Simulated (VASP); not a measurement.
A convergence study with VASP on Yb (fcc): one setting is varied, all else stays as given below, so the limit is that of these other settings. The cell's lengths are 1 % over those of the tabulated start, so it is off equilibrium.

```yaml
crystal:
  lattice:
    - [0.00000, 2.76740, 2.76740]
    - [2.76740, 0.00000, 2.76740]
    - [2.76740, 2.76740, 0.00000]
  atoms:
    - { symbol: Yb, position: [0.00000, 0.00000, 0.00000] }
```

Level of theory: PBE GGA, VASP's PBE PAW potentials (set 64) (plane waves; VASP 6.6.1). The tightest run used: 1000 eV cut-off, 13×13×13 Γ-centred mesh, first-order Methfessel-Paxton smearing of 0.10 eV, potentials Yb_2.

The 4f electrons are frozen in the core of the lanthanide potential, so the filled 4f levels of divalent Yb are missing from the bands.

The reference is ENCUT = 1000, which took about 40 core-seconds. The timings are rough (shared machines, no repeats); factors under 2 mean little.

Question: Of the settings ENCUT = 150; ENCUT = 200; ENCUT = 250; ENCUT = 300; ENCUT = 350; ENCUT = 400; ENCUT = 450; ENCUT = 500; ENCUT = 550; ENCUT = 600; ENCUT = 650; ENCUT = 700; ENCUT = 750; ENCUT = 800; ENCUT = 850; ENCUT = 1000, which is the lowest that keeps the difference from the reference in E (eV/atom) within 0.002 from there on, and what does it cost?

Answer: ENCUT = 250; its cost over the reference is about 1/6.
```json
[
 {"setting": "ENCUT = 150", "difference in E (eV/atom)": "0.0101", "cost over the reference": "about 1/10"},
 {"setting": "ENCUT = 200", "difference in E (eV/atom)": "0.0028", "cost over the reference": "about 1/8"},
 {"setting": "ENCUT = 250", "difference in E (eV/atom)": "0.0008", "cost over the reference": "about 1/6"},
 {"setting": "ENCUT = 300", "difference in E (eV/atom)": "0.0004", "cost over the reference": "about 1/5"},
 {"setting": "ENCUT = 350", "difference in E (eV/atom)": "0.0002", "cost over the reference": "about 1/4"},
 {"setting": "ENCUT = 400", "difference in E (eV/atom)": "0.0001", "cost over the reference": "about 1/3"},
 {"setting": "ENCUT = 450", "difference in E (eV/atom)": "0.0000", "cost over the reference": "about 1/3"},
 {"setting": "ENCUT = 500", "difference in E (eV/atom)": "0.0000", "cost over the reference": "about 1/2"},
 {"setting": "ENCUT = 550", "difference in E (eV/atom)": "0.0001", "cost over the reference": "about 1/2"},
 {"setting": "ENCUT = 600", "difference in E (eV/atom)": "0.0000", "cost over the reference": "about 1/2"},
 {"setting": "ENCUT = 650", "difference in E (eV/atom)": "0.0000", "cost over the reference": "within a factor of 2"},
 {"setting": "ENCUT = 700", "difference in E (eV/atom)": "0.0000", "cost over the reference": "within a factor of 2"},
 {"setting": "ENCUT = 750", "difference in E (eV/atom)": "0.0000", "cost over the reference": "within a factor of 2"},
 {"setting": "ENCUT = 800", "difference in E (eV/atom)": "0.0000", "cost over the reference": "within a factor of 2"},
 {"setting": "ENCUT = 850", "difference in E (eV/atom)": "0.0000", "cost over the reference": "within a factor of 2"},
 {"setting": "ENCUT = 1000", "difference in E (eV/atom)": "0.0000", "cost over the reference": "reference"}
]
```

Left out are rungs that failed or repeat a setting and relaxations that didn't move; long series are thinned to 24 rows.

The compound is Yb in the fcc structure. The cell was not relaxed at this level.
